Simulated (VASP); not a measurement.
# LaAs (Pm-3m) in VASP: a series of runs

The runs below take LaAs through single point, with PBEsol.

All numbers are computed with VASP 6.6.1; they aren't measurements. Logs are shortened: lines on timing, memory, paths and dates and some standing lists are left out, and cuts for length are marked.

**1. Starting point**

It takes space group Pm-3m (No. 221, cubic). The conventional cell has a = 3.645 Å, b = 3.645 Å, c = 3.645 Å, α = 90.00°, β = 90.00°, γ = 90.00°. Around La (site symmetry m-3m) lie 8 As at 3.16 Å. Around As (site symmetry m-3m) lie 8 La at 3.16 Å.

The cell comes from a database or a generator and needn't be the stable form of this composition.

**2. Single point, PBEsol**

File INCAR:

```
SYSTEM = LaAs
  PREC = Accurate
  ENCUT = 520
  EDIFF = 1E-6
  ISMEAR = 0
  SIGMA = 0.05
  LREAL = .FALSE.
  LASPH = .TRUE.
  NELM = 60
  ALGO = Normal
  ISIF = 2
  LWAVE = .FALSE.
  LCHARG = .TRUE.
  GGA = PS
  LELF = .TRUE.
  LVHAR = .TRUE.
  NBANDS = 15
```

File KPOINTS:

```
Automatic mesh
0
G
  8 8 8
  0 0 0
```

File POSCAR:

```
LaAs
1.0
    3.6452995330      0.0000000000      0.0000000000
    0.0000000000      3.6452995330      0.0000000000
    0.0000000000      0.0000000000      3.6452995330
La As
1 1
Direct
    0.0000000000      0.0000000000      0.0000000000
    0.5000000000      0.5000000000      0.5000000000
```

Potentials or basis: VASP PAW PBE potentials, release 64 (La, As).

Started as:

```console
$ cat potpaw_PBE.64/La/POTCAR potpaw_PBE.64/As/POTCAR > POTCAR
$ mpirun -np 1 vasp_std > vasp.out
```

OUTCAR:

```text
SYSTEM = LaAs
   PREC = Accurate
   ENCUT = 520
   EDIFF = 1E-6
   ISMEAR = 0
   LREAL = .FALSE.
   LASPH = .TRUE.
   NELM = 60
   ISIF = 2
   GGA = PS

 ion  position               nearest neighbor table
   1  0.000  0.000  0.000-   2 3.16   2 3.16   2 3.16   2 3.16   2 3.16   2 3.16   2 3.16   2 3.16

   2  0.500  0.500  0.500-   1 3.16   1 3.16   1 3.16   1 3.16   1 3.16   1 3.16   1 3.16   1 3.16

  LATTYP: Found a simple cubic cell.
 ALAT       =     3.6452995330

  Lattice vectors:

 A1 = (   3.6452995330,   0.0000000000,   0.0000000000)
 A2 = (   0.0000000000,   3.6452995330,   0.0000000000)
 A3 = (   0.0000000000,   0.0000000000,   3.6452995330)

Analysis of symmetry for initial positions (statically):
=====================================================================
 Subroutine PRICEL returns:
 Original cell was already a primitive cell.

 Routine SETGRP: Setting up the symmetry group for a
 simple cubic supercell.

 Subroutine GETGRP returns: Found 48 space group operations
 (whereof 48 operations were pure point group operations)
 out of a pool of 48 trial point group operations.

The static configuration has the point symmetry O_h .

Analysis of symmetry for dynamics (positions and initial velocities):
=====================================================================
 Subroutine PRICEL returns:
 Original cell was already a primitive cell.

 Routine SETGRP: Setting up the symmetry group for a
 simple cubic supercell.

 Subroutine GETGRP returns: Found 48 space group operations
 (whereof 48 operations were pure point group operations)
 out of a pool of 48 trial point group operations.

The dynamic configuration has the point symmetry O_h .

 Subroutine INISYM returns: Found 48 space group operations
 (whereof 48 operations are pure point group operations),
 and found     1 'primitive' translations

----------------------------------------------------------------------------------------

                                     Primitive cell

  volume of cell :      48.4395

  direct lattice vectors                    reciprocal lattice vectors
     3.645299533  0.000000000  0.000000000     0.274325879  0.000000000  0.000000000
     0.000000000  3.645299533  0.000000000     0.000000000  0.274325879  0.000000000
     0.000000000  0.000000000  3.645299533     0.000000000  0.000000000  0.274325879

  length of vectors
     3.645299533  3.645299533  3.645299533     0.274325879  0.274325879  0.274325879

  position of ions in fractional coordinates (direct lattice)
     0.000000000  0.000000000  0.000000000
     0.500000000  0.500000000  0.500000000

  ion indices of the primitive-cell ions
   primitive index   ion index
                 1           1
                 2           2

----------------------------------------------------------------------------------------

 KPOINTS: Automatic mesh

Automatic generation of k-mesh.
 Grid dimensions read from file:
 generate k-points for:    8    8    8

 Generating k-lattice:

  Cartesian coordinates                     Fractional coordinates (reciprocal lattice)
     0.034290735  0.000000000  0.000000000     0.125000000  0.000000000  0.000000000
     0.000000000  0.034290735  0.000000000     0.000000000  0.125000000  0.000000000
     0.000000000  0.000000000  0.034290735     0.000000000  0.000000000  0.125000000

  Length of vectors
     0.034290735  0.034290735  0.034290735

  Shift w.r.t. Gamma in fractional coordinates (k-lattice)
     0.000000000  0.000000000  0.000000000

 Subroutine IBZKPT returns following result:
 ===========================================

 Found     35 irreducible k-points:

 Following reciprocal coordinates:
            Coordinates               Weight
  0.000000  0.000000  0.000000      1.000000
  0.125000  0.000000  0.000000      6.000000
  0.250000  0.000000  0.000000      6.000000
  0.375000  0.000000  0.000000      6.000000
  0.500000  0.000000  0.000000      3.000000
  0.125000  0.125000  0.000000     12.000000
[... 16 lines left out ...]
  0.375000  0.375000  0.125000     24.000000
  0.500000  0.375000  0.125000     24.000000
 [... further k-points ...]
   k-points           NKPTS =     35   k-points in BZ     NKDIM =     35   number of bands    NBANDS=     15
   number of dos      NEDOS =    301   number of ions     NIONS =      2
   total plane-waves  NPLWV =  21952
   dimension x,y,z NGX =    28 NGY =   28 NGZ =   28
   dimension x,y,z NGXF=    56 NGYF=   56 NGZF=   56
   ions per type =               1   1
   NGX,Y,Z   is equivalent  to a cutoff of  12.77, 12.77, 12.77 a.u.
   NGXF,Y,Z  is equivalent  to a cutoff of  25.54, 25.54, 25.54 a.u.
 SYSTEM =  LaAs
   PREC   = accura    normal or accurate (medium, high low for compatibility)
   ISTART =      0    job   : 0-new  1-cont  2-samecut
   ICHARG =      2    charge: 1-file 2-atom 10-const
   ISPIN  =      1    spin polarized calculation?
   LNONCOLLINEAR =      F non collinear calculations
   LSORBIT =      F    spin-orbit coupling
   LASPH  =      T    aspherical Exc in radial PAW
   ENCUT  =  520.0 eV  38.22 Ry    6.18 a.u.   6.78  6.78  6.78*2*pi/ulx,y,z
   NELM   =     60;   NELMIN=  2; NELMDL= -5     # of ELM steps
   EDIFF  = 0.1E-05   stopping-criterion for ELM
   LREAL  =      F    real-space projection
   EDIFFG = 0.1E-04   stopping-criterion for IOM
   NSW    =      0    number of steps for IOM
   IBRION =     -1    ionic relax: 0-MD 1-quasi-New 2-CG
   NFREE  =      0    steps in history (QN), initial steepest desc. (CG)
   ISIF   =      2    stress and relaxation
   ISYM   =      2    0-nonsym 1-usesym 2-fastsym
   POTIM  = 0.5000    time-step for ionic-motion
   TEBEG  =    0.0;   TEEND  =   0.0 temperature during run
   PSTRESS=    0.0 pullay stress
   NELECT =      16.0000    total number of electrons
   NUPDOWN=      -1.0000    fix difference up-down
   EMIN   =  10.00;   EMAX   =-10.00  energy-range for DOS
   EFERMI =   0.00;   METHOD = LEGACY
   ISMEAR =     0;   SIGMA  =   0.05  broadening in eV -4-tet -1-fermi 0-gaus
   EFERMI_NEDOS =   21; number of points for ismear=-14 and -15
   IALGO  =     38    algorithm
   IMIX   =      4    mixing-type and parameters
     AMIX     =   0.40;   BMIX     =  1.00
     AMIX_MAG =   1.60;   BMIX_MAG =  1.00
  volume/ion in A,a.u.               =      24.22       163.44
  Fermi-wavevector in a.u.,A,eV,Ry     =   1.131657  2.138522 17.424278  1.280648
  Thomas-Fermi vector in A             =   2.268357
   LORBIT       =      0    0 simple, 1 ext, 2 COOP (PROOUT), +10 PAW based schemes
   GGA     = PS    functional components
   LHFCALC =     F    Hartree Fock is set to
   AEXX    =    0.0000 exact exchange contribution
   IVDW    =     0    specifies the selected vdW correction
   LEPSILON=     F    determine dielectric tensor
   LRPA    =     F    only Hartree local field effects (RPA)
 non-spin polarized calculation
 Gauss-broadening in eV      SIGMA  =   0.05
  energy-cutoff  :      520.00
  volume of cell :       48.44
 maximum number of plane-waves:      1328
 NGX is ok and might be reduce to    28
   NGX = 13   NGY = 13   NGZ = 13

 number of electron      16.0000000 magnetization

 Free energy of the ion-electron system (eV)
  ---------------------------------------------------
  ext. energy  EPLUGINS =         0.00000000
  ---------------------------------------------------
  free energy    TOTEN  =       -12.88857488 eV

  energy without entropy =      -12.88732719  energy(sigma->0) =      -12.88795104

 E-fermi :   8.3529     XC(G=0): -10.6817

 val. band max:        8.3373288880   @ k =   0.1250   0.1250   0.0000
 cond. band min:       8.3860579889   @ k =   0.5000   0.0000   0.0000
 fundamental gap:      0.0487291008
 Fermi energy:         8.3528857438

 k-point     1 :       0.0000    0.0000    0.0000
  band No.  band energies     occupation
      1     -24.1650      2.00000
      2      -7.4943      2.00000
      3      -7.4943      2.00000
      4      -7.4943      2.00000
      5      -2.5698      2.00000
      6       7.3845      2.00000
      7       7.3845      2.00000
      8       8.6402      0.00000
      9       8.6402      0.00000
     10       8.6402      0.00000
     11      10.7296      0.00000
     12      10.7296      0.00000
     13      10.7296      0.00000
     14      11.0563      0.00000
     15      11.7334      0.00000

 k-point     2 :       0.1250    0.0000    0.0000
  band No.  band energies     occupation
      1     -24.1503      2.00000
      2      -7.7169      2.00000
      3      -7.4751      2.00000
      4      -7.4751      2.00000
      5      -2.3263      2.00000
      6       6.9756      2.00000
      7       7.4911      2.00000
      8       8.4532      0.00456
      9       8.4532      0.00456
     10       8.7166      0.00000
     11      10.6729      0.00000
     12      10.7244      0.00000
     13      10.7244      0.00000
     14      11.0311      0.00000
     15      11.4914      0.00000

 k-point     3 :       0.2500    0.0000    0.0000
  band No.  band energies     occupation
      1     -24.1144      2.00000
      2      -8.1924      2.00000
      3      -7.4282      2.00000
      4      -7.4282      2.00000
      5      -1.7509      2.00000
      6       5.6932      2.00000
      7       7.7867      2.00000
      8       8.0050      2.00000
      9       8.0050      2.00000
     10       9.6241      0.00000
     11      10.4969      0.00000
     12      10.7239      0.00000
     13      10.7239      0.00000
     14      10.9760      0.00000
     15      11.2652      0.00000

 k-point     4 :       0.3750    0.0000    0.0000
  band No.  band energies     occupation
      1     -24.0780      2.00000
      2      -8.6073      2.00000
      3      -7.3804      2.00000
      4      -7.3804      2.00000
      5      -1.1327      2.00000
      6       4.4876      2.00000
      7       7.5793      2.00000
      8       7.5793      2.00000
      9       8.1728      2.00000
     10      10.2251      0.00000
     11      10.4086      0.00000
     12      10.7379      0.00000
     13      10.7379      0.00000
     14      10.9271      0.00000
     15      11.1940      0.00000
[... 307 lines left out ...]
 k-point    22 :       0.5000    0.2500    0.1250
  band No.  band energies     occupation
      1     -24.0019      2.00000
      2      -8.5498      2.00000
      3      -7.8875      2.00000
      4      -7.4664      2.00000
      5      -1.1794      2.00000
      6       5.1348      2.00000
      7       6.0669      2.00000
      8       8.1402      2.00000
      9       9.2867      0.00000
     10      10.2109      0.00000
     11      10.6297      0.00000
     12      10.7763      0.00000
     13      10.8810      0.00000
     14      10.9403      0.00000
     15      11.1213      0.00000

 k-point    23 :       0.3750    0.3750    0.1250
  band No.  band energies     occupation
      1     -23.9824      2.00000
      2      -8.3185      2.00000
      3      -8.2484      2.00000
      4      -7.4429      2.00000
      5      -1.3308      2.00000
      6       5.5298      2.00000
      7       6.1386      2.00000
      8       7.7279      2.00000
      9       9.2967      0.00000
     10      10.5199      0.00000
     11      10.5571      0.00000
     12      10.8554      0.00000
     13      10.9044      0.00000
     14      11.0576      0.00000
     15      11.1673      0.00000

 k-point    24 :       0.5000    0.3750    0.1250
  band No.  band energies     occupation
      1     -23.9681      2.00000
      2      -8.4229      2.00000
      3      -8.2321      2.00000
      4      -7.4238      2.00000
      5      -1.3835      2.00000
      6       5.7153      2.00000
      7       5.9262      2.00000
      8       7.8957      2.00000
      9       9.0170      0.00000
     10      10.5554      0.00000
     11      10.6694      0.00000
     12      10.8790      0.00000
     13      10.9447      0.00000
     14      11.1290      0.00000
     15      11.1897      0.00000

 [... further k-points ...]

------------------------ aborting loop because EDIFF is reached ----------------------------------------

  FORCE on cell =-STRESS in cart. coord.  units (eV):
  Direction    XX          YY          ZZ          XY          YZ          ZX
  --------------------------------------------------------------------------------------
  -------------------------------------------------------------------------------------
  Total        0.7975836      0.7975836      0.7975836      0.0000000      0.0000000      0.0000000
  in kB       26.3807488     26.3807488     26.3807488      0.0000000      0.0000000      0.0000000
  external PRESSURE =      26.3807488 kB  Pullay stress =       0.0000000 kB

 VOLUME and BASIS-vectors are now :
 -----------------------------------------------------------------------------
  energy-cutoff  :      520.00
  volume of cell :       48.44
      direct lattice vectors                 reciprocal lattice vectors
     3.645299533  0.000000000  0.000000000     0.274325879  0.000000000  0.000000000
     0.000000000  3.645299533  0.000000000     0.000000000  0.274325879  0.000000000
     0.000000000  0.000000000  3.645299533     0.000000000  0.000000000  0.274325879

 POSITION                                       TOTAL-FORCE (eV/Angst)
 -----------------------------------------------------------------------------------
      0.00000      0.00000      0.00000         0.000000      0.000000      0.000000
      1.82265      1.82265      1.82265         0.000000      0.000000      0.000000
 -----------------------------------------------------------------------------------
    total drift:                                0.000000      0.000000      0.000000

  FREE ENERGIE OF THE ION-ELECTRON SYSTEM (eV)
  ---------------------------------------------------
  free  energy   TOTEN  =       -12.8885748833 eV

  energy  without entropy=      -12.8873271934  energy(sigma->0) =      -12.88795104
```

Run time: 17 s. Hardware: 1 thread of Intel Xeon 6975P-C (Granite Rapids), shared host; peak memory 0.18 GiB.

What came out:

- Free energy: -12.8886 eV
- Pressure: 2.6 GPa
- Band gap on the k mesh: none (metal or under the smearing width)

Caveat: the PAW data sets were made with another functional, which shifts forces and pressure a little. Spin-orbit coupling is left out, which matters for the levels of La.

**3. Single point, PBEsol**

This run uses another cell than the first one, of 24.01 Å³/atom, 0.991 times its volume.

File INCAR:

```
PREC = Accurate
ENCUT = 520
EDIFF = 1E-7
ISMEAR = 0
SIGMA = 0.05
LREAL = F
LASPH = T
NELM = 100
ALGO = Normal
ISIF = 2
LWAVE = F
LCHARG = F
GGA = PS
NBANDS = 15
```

File KPOINTS:

```
Automatic mesh
0
Gamma
  8 8 8
```

File POSCAR:

```
LaAs
1.0
    3.6349142754      0.0000000000      0.0000000000
    0.0000000000      3.6349142754      0.0000000000
    0.0000000000      0.0000000000      3.6349142754
La As
1 1
Direct
    0.0000000000      0.0000000000      0.0000000000
    0.5000000000      0.5000000000      0.5000000000
```

Potentials or basis: VASP PAW PBE potentials, release 64 (La, As).

Started as:

```console
$ cat potpaw_PBE.64/La/POTCAR potpaw_PBE.64/As/POTCAR > POTCAR
$ mpirun -np 1 vasp_std > vasp.out
```

Run time: 19 s. Hardware: 1 thread of Intel Xeon 6975P-C (Granite Rapids), shared host; peak memory 0.19 GiB.

It converged, with:

```
Free energy            : -12.8808 eV
Pressure               : 3.4 GPa
Band gap on the k mesh : none (metal or under the smearing width)
```

Levels at points of the mesh, in eV from the Fermi level:
```csv
k point,band 5,band 6,band 7,band 8,band 9,band 10,band 11,band 12
"(0.00, 0.00, 0.00)",-10.95,-0.99,-0.99,0.30,0.30,0.30,2.40,2.40
"(0.50, 0.00, 0.00)",-9.18,-4.39,-0.95,-0.95,0.02,1.71,2.26,2.42
"(0.50, 0.50, 0.00)",-9.97,-1.90,-1.90,-0.06,0.44,2.29,2.29,2.35
"(0.50, 0.50, 0.50)",-8.89,-4.24,-4.24,-4.24,2.45,2.45,2.45,2.79
```

Caveat: the PAW data sets were made with another functional, which shifts forces and pressure a little.

(Continued in part 2 of 2.)
